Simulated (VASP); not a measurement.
Wanted: the native input for a VASP 6.6.1 run.

```yaml
Task: relaxation of the atoms
Functional: PBE
Potentials_or_basis: VASP PAW PBE potentials, release 64 (Pd, F)
Cutoff: 520 eV
k_mesh: 12 × 12 × 1
Occupations: fermi-dirac, width 0.1 eV
Spin: no spin polarisation
Dipole_correction: yes
Atoms_held_fixed_from_0: "[0, 1]"
Further_INCAR_settings: ALGO = Normal; EDIFF = 1e-07; IBRION = 2; EDIFFG = -0.02; NSW = 80
```

The structure of Pd4F (F/Pd(111)) lies in POSCAR:

```
Pd4F
1.0
    2.7506453788      0.0000000000      0.0000000000
    1.3753226894      2.3821287749      0.0000000000
    0.0000000000      0.0000000000     26.2400756772
Pd F
4 1
Selective dynamics
Direct
    0.0000000000      0.0000000000      0.3429868157  F F F
    0.3333333333      0.3333333333      0.4285769861  F F F
    0.6666666667      0.6666666667      0.5160002186  T T T
    0.0000000000      0.0000000000      0.6037947656  T T T
    0.5000000000      0.0000000000      0.6570131843  T T T
```

The input as run:

INCAR

```
ALGO = Normal
DIPOL = 0.5 0.5 0.510
EDIFF = 1E-7
EDIFFG = -0.02
ENCUT = 520
GGA = PE
IBRION = 2
IDIPOL = 3
ISIF = 2
ISMEAR = -1
KPAR = 4
LASPH = True
LCHARG = False
LDIPOL = True
LREAL = False
LWAVE = False
NELM = 100
NSW = 80
PREC = Accurate
SIGMA = 0.1
```

KPOINTS

```
k-points
0
Gamma
  12 12 1
```

Potentials or basis: VASP PAW PBE potentials, release 64 (Pd, F).

Launch:

```sh
$ cat potpaw_PBE.64/Pd/POTCAR potpaw_PBE.64/F/POTCAR > POTCAR
$ mpirun -np 4 vasp_std > vasp.out
```

Results of the run:

The energy gained by relaxing is 48.2 meV/atom. The ionic steps are 33.

Caveat: an odd number of electrons without spin polarisation forces a metal; a magnetic or distorted state may lie lower.

Wall time 16 min on 4 MPI ranks on Intel(R) Xeon(R) Platinum 8559C (Emerald Rapids), on a shared host, peak memory 0.38 GiB a rank.
